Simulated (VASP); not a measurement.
Computed with modified Becke-Johnson potential (mBJ) with spin-orbit coupling, VASP's PBE PAW potentials (set 64) (plane waves; VASP).

VASP input:

### POSCAR
```
ZnSe
1
    3.9874566796     0.0000000000     0.0000000000
    0.0000000000     3.9874566796     0.0000000000
    0.0000000000     0.0000000000     5.6418856119
Zn Se
2 2
Direct
  1.0000000000   0.0000000000   0.0000000000
  0.5000000000   0.5000000000   0.5000000000
  0.5000000000   1.0000000000   0.2500000000
  1.0000000000   0.5000000000   0.7500000000
```

INCAR:
```
PREC=Accurate
LREAL=F   ! projection in real space or not
ISIF=0
LMAXMIX=4
ISMEAR=0
LORBIT=11
METAGGA=MBJ
SIGMA=0.05   ! width (eV)
ENCUT=400   ! plane-wave cut-off (eV)
LASPH=T   ! aspherical one-centre terms
LCHARG=F
LWAVE=F
LMIXTAU=T
SYSTEM=ZnSe
GGA_COMPAT=F
ALGO=Normal   ! blocked Davidson
LSORBIT=T
NELM=200   ! most electronic steps
MAGMOM=0 0 0 0 0 0 0 0 0 0 0 0
EDIFF=1E-6
```

KPOINTS:
```
Automatic
0
G
 6 6 4
0 0 0
```

File KPOINTS_OPT:
```
k-points along high-symmetry lines
15
Line-mode
Reciprocal
  0.000000   0.000000   0.000000 ! GAMMA
  0.500000   0.500000   0.000000 ! S

  0.000000   0.000000   0.000000 ! GAMMA
  0.000000   0.000000   0.500000 ! Z

  0.000000   0.000000   0.000000 ! GAMMA
  0.500000   0.000000   0.000000 ! X

  0.000000   0.000000   0.000000 ! GAMMA
  0.000000   0.500000   0.000000 ! Y

  0.000000   0.000000   0.000000 ! GAMMA
  0.500000   0.000000   0.500000 ! U

  0.000000   0.000000   0.000000 ! GAMMA
  0.000000   0.500000   0.500000 ! T

  0.500000   0.500000   0.000000 ! S
  0.500000   0.500000   0.500000 ! R

  0.000000   0.000000   0.500000 ! Z
  0.500000   0.500000   0.500000 ! R
```

POTCAR, in this order: Zn Se (PBE.64 set). Program: vasp_ncl.

What VASP printed:

OUTCAR:
```
 ion  position               nearest neighbor table
   1  0.000  0.000  0.000-   3 2.44   4 2.44   4 2.44   3 2.44
   2  0.500  0.500  0.500-   3 2.44   4 2.44   3 2.44   4 2.44
   3  0.500  0.000  0.250-   1 2.44   2 2.44   2 2.44   1 2.44
   4  0.000  0.500  0.750-   1 2.44   2 2.44   1 2.44   2 2.44
  LATTYP: Found a simple tetragonal cell.
 ALAT       =     3.9874566796
 C/A-ratio  =     1.4149083151
 Subroutine PRICEL returns following result:
  LATTYP: Found a body centered tetragonal cell.
 ALAT       =     3.9874566796
 C/A-ratio  =     1.4149083151
 Subroutine GETGRP returns: Found  8 space group operations
The static configuration has the point symmetry D_2d.
The dynamic configuration has the point symmetry D_2d.
The overall configuration has the point symmetry D_2d.
 Subroutine INISYM returns: Found  8 space group operations
 Subroutine IBZKPT returns following result:
 Found     36 irreducible k-points:

 Following reciprocal coordinates:
            Coordinates               Weight
  0.000000  0.000000  0.000000      1.000000
  0.166667  0.000000  0.000000      4.000000
  0.333333  0.000000  0.000000      4.000000
  0.500000  0.000000  0.000000      2.000000
  0.166667  0.166667  0.000000      4.000000
  0.333333  0.166667  0.000000      8.000000
  0.500000  0.166667  0.000000      4.000000
  0.333333  0.333333  0.000000      4.000000
  0.500000  0.333333  0.000000      4.000000
  0.500000  0.500000  0.000000      1.000000
  0.000000  0.000000  0.250000      2.000000
  0.166667  0.000000  0.250000      4.000000
 -0.166667  0.000000 -0.250000      4.000000
  0.333333  0.000000  0.250000      4.000000
 -0.333333  0.000000 -0.250000      4.000000
  0.500000  0.000000  0.250000      2.000000
  0.500000  0.000000 -0.250000      2.000000
  0.166667  0.166667  0.250000      8.000000
...
```

**OSZICAR**
```
       N       E                     dE             d eps       ncg     rms          rms(c)
DAV:   1     0.702633361577E+03    0.70263E+03   -0.13935E+04  3168   0.155E+03
DAV:   2     0.472153633530E+03   -0.23048E+03   -0.22366E+03  3224   0.363E+02
DAV:   3     0.443664861297E+03   -0.28489E+02   -0.28214E+02  3588   0.134E+02
DAV:   4     0.442660113783E+03   -0.10047E+01   -0.10018E+01  3676   0.245E+01
DAV:   5     0.442650371217E+03   -0.97426E-02   -0.97374E-02  3576   0.249E+00    0.138E+01
DAV:   6     0.442924954624E+03    0.27458E+00   -0.45639E+01  3924   0.135E+02    0.169E+01
DAV:   7     0.444264995465E+03    0.13400E+01   -0.74369E+00  3336   0.262E+01    0.129E+01
DAV:   8     0.445158592695E+03    0.89360E+00   -0.18656E+01  3168   0.340E+01    0.428E+00
DAV:   9     0.441189155138E+03   -0.39694E+01   -0.66405E+01  3300   0.700E+01    0.105E+01
DAV:  10     0.442729757938E+03    0.15406E+01   -0.48947E+00  3284   0.280E+01    0.934E+00
DAV:  11     0.442735354771E+03    0.55968E-02   -0.37254E-02  3640   0.133E+00    0.938E+00
DAV:  12     0.443183322564E+03    0.44797E+00   -0.17187E-01  3236   0.531E+00    0.786E+00
DAV:  13     0.442596413318E+03   -0.58691E+00   -0.15787E+00  3280   0.182E+01    0.168E+01
DAV:  14     0.443642280065E+03    0.10459E+01   -0.47572E-01  3304   0.672E+00    0.145E+01
DAV:  15     0.446339100247E+03    0.26968E+01   -0.49690E+00  3508   0.157E+01    0.631E+00
DAV:  16     0.446490153568E+03    0.15105E+00   -0.68345E-01  3268   0.949E+00    0.453E+00
DAV:  17     0.446628129540E+03    0.13798E+00   -0.74720E-02  3220   0.216E+00    0.320E+00
DAV:  18     0.447170523919E+03    0.54239E+00   -0.11781E-01  3560   0.325E+00    0.253E+00
DAV:  19     0.447365514211E+03    0.19499E+00   -0.16541E-01  3428   0.433E+00    0.163E+00
DAV:  20     0.447550656821E+03    0.18514E+00   -0.13312E-02  3304   0.109E+00    0.132E+00
DAV:  21     0.447829993934E+03    0.27934E+00   -0.36229E-02  3308   0.971E-01    0.110E+00
DAV:  22     0.448070032227E+03    0.24004E+00   -0.23781E-02  3264   0.102E+00    0.103E+00
DAV:  23     0.448090544431E+03    0.20512E-01   -0.98926E-03  3304   0.967E-01    0.111E+00
DAV:  24     0.448078281802E+03   -0.12263E-01   -0.36325E-04  3552   0.202E-01    0.114E+00
DAV:  25     0.448063872325E+03   -0.14409E-01   -0.74868E-04  3452   0.445E-01    0.130E+00
DAV:  26     0.448188521176E+03    0.12465E+00   -0.15317E-03  3412   0.729E-01    0.103E+00
DAV:  27     0.448228636428E+03    0.40115E-01   -0.38514E-04  3236   0.159E-01    0.101E+00
DAV:  28     0.448320896099E+03    0.92260E-01   -0.70845E-04  3212   0.288E-01    0.818E-01
DAV:  29     0.448316726650E+03   -0.41694E-02   -0.13217E-03  3188   0.358E-01    0.697E-01
DAV:  30     0.448203708895E+03   -0.11302E+00   -0.10427E-03  3628   0.672E-01    0.738E-01
DAV:  31     0.448211263408E+03    0.75545E-02   -0.41133E-04  3256   0.198E-01    0.611E-01
DAV:  32     0.448206627239E+03   -0.46362E-02   -0.13080E-04  3212   0.157E-01    0.552E-01
DAV:  33     0.448209689130E+03    0.30619E-02   -0.15499E-04  3300   0.672E-02    0.522E-01
DAV:  34     0.448192262664E+03   -0.17426E-01   -0.13746E-04  3588   0.222E-01    0.489E-01
DAV:  35     0.448190889537E+03   -0.13731E-02   -0.18162E-04  3312   0.177E-01    0.316E-01
DAV:  36     0.448177529195E+03   -0.13360E-01   -0.40730E-04  3620   0.313E-01    0.195E-01
DAV:  37     0.448160267705E+03   -0.17261E-01   -0.44274E-04  3596   0.294E-01    0.841E-02
DAV:  38     0.448161552993E+03    0.12853E-02   -0.26220E-04  3256   0.113E-01    0.642E-02
DAV:  39     0.448156661658E+03   -0.48913E-02   -0.20169E-05  3272   0.445E-02    0.496E-02
DAV:  40     0.448156158017E+03   -0.50364E-03   -0.12178E-05  3488   0.564E-02    0.465E-02
DAV:  41     0.448148834750E+03   -0.73233E-02   -0.14740E-05  3308   0.241E-02    0.182E-02
DAV:  42     0.448148343787E+03   -0.49096E-03   -0.26625E-06  2652   0.164E-02    0.239E-02
DAV:  43     0.448146351982E+03   -0.19918E-02   -0.14722E-06  2344   0.109E-02    0.129E-02
DAV:  44     0.448145803916E+03   -0.54807E-03   -0.25279E-07  1632   0.458E-03    0.116E-02
DAV:  45     0.448144914989E+03   -0.88893E-03   -0.21064E-07  1632   0.707E-03    0.388E-03
DAV:  46     0.448144871720E+03   -0.43269E-04   -0.51862E-08  1632   0.420E-03    0.305E-03
DAV:  47     0.448144922654E+03    0.50934E-04   -0.36414E-08  1632   0.144E-03    0.189E-03
DAV:  48     0.448144954089E+03    0.31435E-04   -0.14911E-08  1632   0.128E-03    0.111E-03
DAV:  49     0.448144892445E+03   -0.61644E-04   -0.11336E-08  1632   0.624E-04    0.937E-04
DAV:  50     0.448144846580E+03   -0.45865E-04   -0.63757E-09  1632   0.402E-04    0.911E-04
DAV:  51     0.448144831005E+03   -0.15576E-04   -0.27830E-09  1632   0.315E-04    0.544E-04
DAV:  52     0.448144778968E+03   -0.52036E-04   -0.90521E-10  1632   0.298E-04    0.151E-04
DAV:  53     0.448144755857E+03   -0.23111E-04   -0.20388E-10  1632   0.881E-05    0.476E-05
DAV:  54     0.448144752832E+03   -0.30257E-05   -0.81536E-11  1632   0.590E-05    0.741E-05
DAV:  55     0.448144743025E+03   -0.98070E-05   -0.24401E-11  1632   0.763E-05    0.363E-05
DAV:  56     0.448144740094E+03   -0.29303E-05   -0.13107E-11  1632   0.277E-05    0.333E-05
DAV:  57     0.448144737600E+03   -0.24946E-05   -0.37936E-13  1632   0.126E-05    0.111E-05
DAV:  58     0.448144735827E+03   -0.17727E-05    0.61830E-12  1632   0.800E-06    0.273E-06
DAV:  59     0.448144736171E+03    0.34376E-06    0.15011E-12  1632   0.560E-06
   1 F= 0.44814474E+03 E0= 0.44814474E+03  d E =-.838815E-16  mag=     0.0000     0.0000     0.0000
       N       E                     dE             ncg
       N       E                     dE             ncg
       N       E                     dE             ncg
       N       E                     dE             ncg
```

OUTCAR:
```
------------------------ aborting loop because EDIFF is reached ----------------------------------------
  volume of cell :       89.70
      direct lattice vectors                 reciprocal lattice vectors
     3.987456680  0.000000000  0.000000000     0.250786424  0.000000000  0.000000000
     0.000000000  3.987456680  0.000000000     0.000000000  0.250786424  0.000000000
     0.000000000  0.000000000  5.641885612     0.000000000  0.000000000  0.177245706
  FREE ENERGIE OF THE ION-ELECTRON SYSTEM (eV)
  ---------------------------------------------------
  free  energy   TOTEN  =       448.1447361708 eV

  energy  without entropy=      448.1447361708  energy(sigma->0) =      448.14473617

     CMBJ =    1.0000

     CMBJA=   -0.0120

     CMBJB=    1.0230

     CMBJE=    0.5000

    CMBJ =    1.2778

 total charge

# of ion       s       p       d       tot
------------------------------------------
    1        0.434   0.403   9.807  10.644
    2        0.434   0.403   9.807  10.644
    3        1.558   2.714   0.031   4.303
    4        1.558   2.714   0.031   4.303
--------------------------------------------------
tot          3.985   6.233  19.676  29.894

 magnetization (x)

# of ion       s       p       d       tot
------------------------------------------
    1        0.000   0.000   0.000   0.000
    2        0.000   0.000   0.000   0.000
    3        0.000   0.000   0.000   0.000
    4        0.000   0.000   0.000   0.000
--------------------------------------------------
tot          0.000   0.000   0.000   0.000

 magnetization (y)

# of ion       s       p       d       tot
------------------------------------------
    1        0.000  -0.000   0.000   0.000
    2        0.000  -0.000   0.000   0.000
    3        0.000  -0.000   0.000   0.000
    4       -0.000  -0.000   0.000  -0.000
--------------------------------------------------
tot          0.000  -0.000   0.000  -0.000

 magnetization (z)

# of ion       s       p       d       tot
------------------------------------------
    1        0.000   0.000   0.000   0.000
    2        0.000   0.000   0.000   0.000
    3        0.000  -0.000  -0.000  -0.000
    4       -0.000   0.000   0.000   0.000
--------------------------------------------------
tot          0.000   0.000   0.000   0.000

 Ion:    1  E_soc:     -0.0076142

 Ion:    2  E_soc:     -0.0076142

 Ion:    3  E_soc:     -0.0323155

 Ion:    4  E_soc:     -0.0323155
```
(Selected blocks of OUTCAR.)

File OUTCAR:
```
 val. band max:        2.0978471647   @ k =   0.0000   0.0000   0.0000

 cond. band min:       4.8158486572   @ k =   0.0000   0.0000   0.0000


 Fermi energy:         2.3674445422

 k-point     1 :       0.0000    0.0000    0.0000
  band No.  band energies     occupation
      1     -11.0957      1.00000
      2     -11.0957      1.00000
      3     -10.0951      1.00000
      4     -10.0951      1.00000
      5      -4.3880      1.00000
      6      -4.3880      1.00000
      7      -4.3877      1.00000
      8      -4.3877      1.00000
      9      -4.2745      1.00000
     10      -4.2745      1.00000
     11      -4.1763      1.00000
     12      -4.1763      1.00000
     13      -4.0556      1.00000
     14      -4.0556      1.00000
     15      -3.9848      1.00000
     16      -3.9848      1.00000
     17      -3.7766      1.00000
     18      -3.7766      1.00000
     19      -3.7755      1.00000
     20      -3.7755      1.00000
     21      -3.7700      1.00000
     22      -3.7700      1.00000
     23      -3.5694      1.00000
     24      -3.5694      1.00000
     25      -2.3106      1.00000
     26      -2.3106      1.00000
     27      -0.1353      1.00000
     28      -0.1353      1.00000
     29       0.0355      1.00000
     30       0.0355      1.00000
     31       1.7514      1.00000
     32       1.7514      1.00000
     33       2.0969      1.00000
     34       2.0969      1.00000
     35       2.0978      1.00000
     36       2.0978      1.00000
     37       4.8158      0.00000
     38       4.8158      0.00000
     39       5.8829      0.00000
     40       5.8829      0.00000
     41       6.3810      0.00000
     42       6.3810      0.00000
     43       8.5512      0.00000
     44       8.5512      0.00000

 k-point     2 :       0.1667    0.0000    0.0000
  band No.  band energies     occupation
      1     -10.9808      1.00000
      2     -10.9808      1.00000
      3     -10.0986      1.00000
      4     -10.0972      1.00000
...
```

mBJ is a potential without an energy functional, so only the levels count.

The compound is ZnSe in the zinc blende structure. This cell is unstrained bulk without vacuum or surfaces, the zero point for strained films. It holds twice the primitive cell, so some of the levels listed at Γ are folded there from the zone boundary (X) of the primitive cell.
